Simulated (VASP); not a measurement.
A convergence study with VASP on AlN (zinc blende): one setting is varied, all else stays as given below, so the limit is that of these other settings. Each run relaxes cell and ions from the cell shown. The basis is that of the starting cell, so low cut-offs carry a Pulay error.

```
AlN
1.0
    0.00000     2.19000     2.19000
    2.19000     0.00000     2.19000
    2.19000     2.19000     0.00000
Al N
1 1
Direct
  0.00000   0.00000   0.00000
  0.25000   0.25000   0.25000
```

Calculation: PBE GGA, VASP's PBE PAW potentials (set 64) (plane waves; VASP). The tightest run used: 800 eV cut-off, 9×9×9 Γ-centred mesh, Gaussian smearing of 0.050 eV, potentials Al N.

Gaps are read on the run's mesh, which can miss a band edge.

```json
[
 {"setting": "ENCUT = 250", "relaxed volume (Å³/atom)": "9.287", "E (eV/atom)": "-7.5707", "gap on the mesh (eV)": "3.445", "plane waves": "198"},
 {"setting": "ENCUT = 300", "relaxed volume (Å³/atom)": "9.848", "E (eV/atom)": "-7.4509", "gap on the mesh (eV)": "3.540", "plane waves": "265"},
 {"setting": "ENCUT = 350", "relaxed volume (Å³/atom)": "10.230", "E (eV/atom)": "-7.4201", "gap on the mesh (eV)": "3.531", "plane waves": "331"},
 {"setting": "ENCUT = 400", "relaxed volume (Å³/atom)": "10.476", "E (eV/atom)": "-7.4224", "gap on the mesh (eV)": "3.498", "plane waves": "389"}
]
```

Question: These are the cheaper rows. Estimate the results at ENCUT = 800, and how far the last row shown lies from them.

Answer: 
```json
[
 {"quantity": "relaxed volume (Å³/atom)", "tightest run": "10.657", "last row shown is off by": "-0.181"},
 {"quantity": "E (eV/atom)", "tightest run": "-7.4265", "last row shown is off by": "0.0041"},
 {"quantity": "gap on the mesh (eV)", "tightest run": "3.486", "last row shown is off by": "0.012"}
]
```

Left out are rungs that failed or repeat a setting and relaxations that didn't move; long series are thinned to 24 rows.

The compound is AlN in the zinc blende structure, a metastable form; wurtzite is the usual one.
